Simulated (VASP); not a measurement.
All values below come from PBEsol GGA, VASP's PBE PAW potentials (set 64) (plane waves; VASP).

Input for VASP

**INCAR**
```
! general
SYSTEM =NiPbF6
PREC   =Accurate
ENCUT  =400   ! plane-wave cut-off (eV)
LREAL  =.FALSE.
LASPH  =.TRUE.   ! aspherical one-centre terms

! electronic loop
EDIFF  =1E-6
NELM   =100
ALGO   =Normal   ! blocked Davidson
LMAXMIX=4   ! l cut-off of mixed one-centre charges

! smearing
ISMEAR =-1   ! Fermi-Dirac
SIGMA  =0.02   ! width (eV)

! functional
GGA    =PS

! spin
ISPIN  =2   ! spin-polarised

! ions
ISIF   =2

! output
LWAVE  =.FALSE.
LCHARG =.FALSE.
LORBIT =11   ! lm-projected
```

**KPOINTS**
```
Automatic mesh
0
gamma
1 1 1
```

### POSCAR
```
NiPbF6
5.6567280
  0.4564244560   0.2635168246   0.8498444684
 -0.4564244560   0.2635168246   0.8498444684
  0.0000000000  -0.5270336491   0.8498444684
Ni Pb F
1 1 6
Cart
  0.0000000000   0.0000000000   0.0000000000
  0.0000000000   0.0000000000   1.2747667026
  0.1388260625  -0.2740100645   1.0567900949
 -0.1388260625   0.2740100645   1.4927433103
  0.1678866076   0.2572319483   1.0567900949
 -0.1678866076  -0.2572319483   1.4927433103
 -0.3067126702   0.0167781162   1.0567900949
  0.3067126702  -0.0167781162   1.4927433103
```

POTCAR, in this order: Ni Pb_d F (PBE.64 set). Program: vasp_std. The INCAR's line for the spin-polarised start is left out here.

At this cut-off the stress carries a Pulay error, which pulls relaxed volumes low. The run has a spin-polarised start. Other spin orders were not tried in this run.

Estimate the energy per atom (σ→0), cell moment, pressure, largest force.

- energy per atom (σ→0) = -4.400 eV/atom
- cell moment = 2.00 μB
- pressure = -11.61 GPa
- largest force = 0.147 eV/Å

### OSZICAR
```
...
DAV:  14    -0.352009900337E+02   -0.19190E-02   -0.64645E-03   176   0.544E-01    0.498E-01
DAV:  15    -0.351998161506E+02    0.11739E-02   -0.11785E-03   216   0.473E-01    0.206E-01
DAV:  16    -0.352000723653E+02   -0.25621E-03   -0.55668E-04   240   0.232E-01    0.114E-01
DAV:  17    -0.352000813189E+02   -0.89536E-05   -0.12148E-04   200   0.128E-01    0.327E-02
DAV:  18    -0.352000973056E+02   -0.15987E-04   -0.16417E-05   176   0.423E-02    0.390E-02
DAV:  19    -0.352000918545E+02    0.54511E-05   -0.11468E-05   160   0.569E-02    0.149E-02
DAV:  20    -0.352000922817E+02   -0.42723E-06   -0.18536E-06   136   0.200E-02
   1 F= -.35200092E+02 E0= -.35199872E+02  d E =-.440490E-03  mag=     2.0028
```

The structure comes from a computed database's NiPbF6 entry; how it stands against other phases isn't given here. The cell was not relaxed at this level. The k-mesh is coarse (spacing up to 1.47 per Å, 2π included), so the numbers may not be converged in it. The run is one of a series of settings (KPOINTS 1×1×1 Γ-centred mesh against the base run), some of them coarse on purpose.
